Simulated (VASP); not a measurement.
Output of a VASP run:

File OUTCAR:
```
 ion  position               nearest neighbor table
   1  0.250  0.250  0.250-   3 2.41   3 2.41   3 2.51   3 2.51
   2  0.750  0.750  0.750-   3 2.41   3 2.41   3 2.51   3 2.51
   3  0.985  0.015  0.015-   2 2.41   2 2.41   1 2.41   1 2.41   2 2.51   1 2.51   1 2.51   2 2.51
  LATTYP: Found a face centered orthorhombic cell.
 ALAT       =     5.6003040000
 B/A-ratio  =     1.0137442539
 C/A-ratio  =     1.0267189067
 Subroutine PRICEL returns:
 Original cell was already a primitive cell.
 Subroutine GETGRP returns: Found  4 space group operations
The static configuration has the point symmetry C_2v.
The dynamic configuration has the point symmetry C_2v.
 Subroutine INISYM returns: Found  4 space group operations
 Subroutine IBZKPT returns following result:
 Found     46 irreducible k-points:

 Following reciprocal coordinates:
            Coordinates               Weight
  0.000000  0.000000  0.000000      1.000000
  0.166667 -0.000000  0.000000      8.000000
  0.333333  0.000000  0.000000      8.000000
  0.500000  0.000000  0.000000      4.000000
  0.166667  0.166667  0.000000      2.000000
  0.333333  0.166667  0.000000      8.000000
  0.500000  0.166667  0.000000      8.000000
 -0.333333  0.166667  0.000000      8.000000
 -0.166667  0.166667 -0.000000      4.000000
  0.333333  0.333333  0.000000      2.000000
  0.500000  0.333333  0.000000      8.000000
 -0.333333  0.333333 -0.000000      4.000000
  0.500000  0.500000  0.000000      1.000000
  0.166667  0.000000  0.166667      2.000000
  0.333333  0.000000  0.166667      8.000000
  0.500000  0.000000  0.166667      8.000000
 -0.333333 -0.000000  0.166667      8.000000
 -0.166667  0.000000  0.166667      4.000000
  0.000000  0.166667  0.166667      2.000000
  0.333333  0.166667  0.166667      4.000000
  0.500000  0.166667  0.166667      8.000000
 -0.333333  0.166667  0.166667      8.000000
 -0.166667  0.166667  0.166667      8.000000
  0.500000  0.333333  0.166667      4.000000
 -0.333333  0.333333  0.166667      8.000000
 -0.166667  0.333333  0.166667      4.000000
  0.333333  0.500000  0.166667      4.000000
 -0.333333  0.500000  0.166667      2.000000
  0.333333 -0.333333  0.166667      8.000000
  0.500000 -0.333333  0.166667      2.000000
  0.333333 -0.166667  0.166667      4.000000
  0.333333  0.000000  0.333333      2.000000
  0.500000  0.000000  0.333333      8.000000
 -0.333333  0.000000  0.333333      4.000000
  0.500000  0.166667  0.333333      4.000000
 -0.333333  0.166667  0.333333      8.000000
 -0.166667  0.166667  0.333333      4.000000
  0.000000  0.333333  0.333333      2.000000
 -0.333333  0.333333  0.333333      4.000000
 -0.166667  0.333333  0.333333      8.000000
   k-points           NKPTS =     46   k-points in BZ     NKDIM =     46   number of bands    NBANDS=     10
   number of dos      NEDOS =    301   number of ions     NIONS =      3
   total plane-waves  NPLWV =  27000
   dimension x,y,z NGX =    30 NGY =   30 NGZ =   30
   dimension x,y,z NGXF=    60 NGYF=   60 NGZF=   60
   ions per type =               2   1
   PREC   = accura    normal or accurate (medium, high low for compatibility)
   ISTART =      0    job   : 0-new  1-cont  2-samecut
   ICHARG =      2    charge: 1-file 2-atom 10-const
   ISPIN  =      1    spin polarized calculation?
   LNONCOLLINEAR =      F non collinear calculations
   LSORBIT =      F    spin-orbit coupling
   INIWAV =      1    electr: 0-lowe 1-rand  2-diag
   ENCUT  =  520.0 eV  38.22 Ry    6.18 a.u.   7.46  7.41  7.51*2*pi/ulx,y,z
   NELM   =    100;   NELMIN=  2; NELMDL= -5     # of ELM steps
   EDIFF  = 0.1E-05   stopping-criterion for ELM
   LREAL  =      F    real-space projection
   NLSPLINE    = F    spline interpolate recip. space projectors
   LMAXMIX     =    2 max onsite mixed and CHGCAR
   VOSKOWN=      0    Vosko Wilk Nusair interpolation
   EDIFFG = 0.1E-04   stopping-criterion for IOM
...
```

OSZICAR:
```
       N       E                     dE             d eps       ncg     rms          rms(c)
DAV:   1     0.408112490375E+02    0.40811E+02   -0.56971E+03   920   0.118E+03
DAV:   2    -0.623376337256E+01   -0.47045E+02   -0.44733E+02  1124   0.197E+02
DAV:   3    -0.120297778910E+02   -0.57960E+01   -0.57801E+01  1686   0.572E+01
DAV:   4    -0.122778568279E+02   -0.24808E+00   -0.24790E+00  1378   0.133E+01
DAV:   5    -0.122833751008E+02   -0.55183E-02   -0.55167E-02  1490   0.174E+00    0.390E+00
DAV:   6    -0.119808502658E+02    0.30252E+00   -0.67442E-01  1028   0.373E+00    0.298E+00
DAV:   7    -0.119655427781E+02    0.15307E-01   -0.19730E-01  1344   0.222E+00    0.181E+00
DAV:   8    -0.119765970393E+02   -0.11054E-01   -0.34963E-02  1160   0.129E+00    0.574E-01
DAV:   9    -0.119758647600E+02    0.73228E-03   -0.24336E-03  1268   0.286E-01    0.217E-01
DAV:  10    -0.119764547241E+02   -0.58996E-03   -0.13378E-03  1042   0.231E-01    0.118E-01
DAV:  11    -0.119764478831E+02    0.68410E-05   -0.78078E-05  1332   0.671E-02    0.197E-02
DAV:  12    -0.119764524253E+02   -0.45422E-05   -0.44484E-06  1064   0.167E-02    0.636E-03
DAV:  13    -0.119764533390E+02   -0.91374E-06   -0.13340E-06  1212   0.783E-03
   1 F= -.11976453E+02 E0= -.11976453E+02  d E =-.151844E-26
```

**OUTCAR**
```
------------------------ aborting loop because EDIFF is reached ----------------------------------------
  FORCE on cell =-STRESS in cart. coord.  units (eV):
  Direction    XX          YY          ZZ          XY          YZ          ZX
  --------------------------------------------------------------------------------------
  Total        0.1783616     -0.0265438      0.4657840      0.0000000      0.0000000      0.0000000
  in kB        6.2525500     -0.9305055     16.3282779      0.0000000      0.0000000      0.0000000
  external PRESSURE =       7.2167741 kB  Pullay stress =       0.0000000 kB
  volume of cell :       45.70
      direct lattice vectors                 reciprocal lattice vectors
     0.000000000  2.874969000  2.800152000    -0.176140811  0.173914919  0.178561735
     2.838638000  0.000000000  2.800152000     0.176140811 -0.173914919  0.178561735
     2.838638000  2.874969000  0.000000000     0.176140811  0.173914919 -0.178561735
 POSITION                                       TOTAL-FORCE (eV/Angst)
 -----------------------------------------------------------------------------------
      1.41932      1.43748      1.40008         0.166969     -0.000000      0.000000
      4.25796      4.31245      4.20023         0.166969      0.000000      0.000000
      0.08650      2.87497      2.80015        -0.333938      0.000000      0.000000
 -----------------------------------------------------------------------------------
    total drift:                               -0.000038     -0.000001     -0.000002
  FREE ENERGIE OF THE ION-ELECTRON SYSTEM (eV)
  ---------------------------------------------------
  free  energy   TOTEN  =       -11.9764533390 eV

  energy  without entropy=      -11.9764533390  energy(sigma->0) =      -11.97645334
```
(Selected blocks of OUTCAR.)

POSCAR:
```
Li2S
1
    0.0000000000     2.8749690000     2.8001520000
    2.8386380000     0.0000000000     2.8001520000
    2.8386380000     2.8749690000     0.0000000000
Li S
2 1
Direct
  0.2500000000   0.2500000000   0.2500000000
  0.7500000000   0.7500000000   0.7500000000
 -0.0152370000   0.0152370000   0.0152370000
```

Write an INCAR and KPOINTS that could have produced this output.

This is not unique; one that fits is the input of the run itself, PBE GGA, plane waves, VASP's PBE PAW potentials (set 64).

KPOINTS:
```
Regular mesh
0
G
6 6 6
```

**INCAR**
```
# general
SYSTEM=Li2S
PREC  =Accurate
ENCUT =520
LREAL =.FALSE.
LASPH =.TRUE.

# electronic loop
EDIFF =1E-6
NELM  =100
ALGO  =Normal

# smearing
ISMEAR=0
SIGMA =0.05

# functional
GGA   =PE

# ions
ISIF  =2

# output
LWAVE =.FALSE.
LCHARG=.FALSE.
```

POTCAR, in this order: Li_sv S (PBE.64 set). Program: vasp_std.

The compound is Li2S in the antifluorite structure. The cell was not relaxed at this level, atoms are displaced from their ideal sites.
